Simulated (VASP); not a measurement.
Consider the following.

```
Yb
1.0
    0.00000     2.66837     2.66837
    2.66837     0.00000     2.66837
    2.66837     2.66837     0.00000
Yb
1
Cartesian
  0.00000   0.00000   0.00000
```

Calculation: PBE GGA with D3 dispersion (Becke-Johnson damping), VASP's PBE PAW potentials (set 64) (plane waves; VASP). Run with 520 eV cut-off, 9×9×9 Γ-centred mesh, Gaussian smearing of 0.050 eV, potentials Yb_2.

The 4f electrons are frozen in the core of the potential (divalent Yb, with a full, non-magnetic 4f shell), so the 4f levels are missing from the bands.

Task: The job: Yb (fcc), 1 atom, PBE-D3(BJ), static run, 520 eV, 9×9×9 Γ-centred mesh. Roughly how much core time does it take on a busy server core?

Result: About 6 core-seconds (one run on a shared machine, a rough figure). It had 35 irreducible k-points, 8 bands, up to 1035 plane waves and 11 electronic steps.

The compound is Yb in the fcc structure. This cell is one point of a volume scan, at 1.03 of the reference volume.
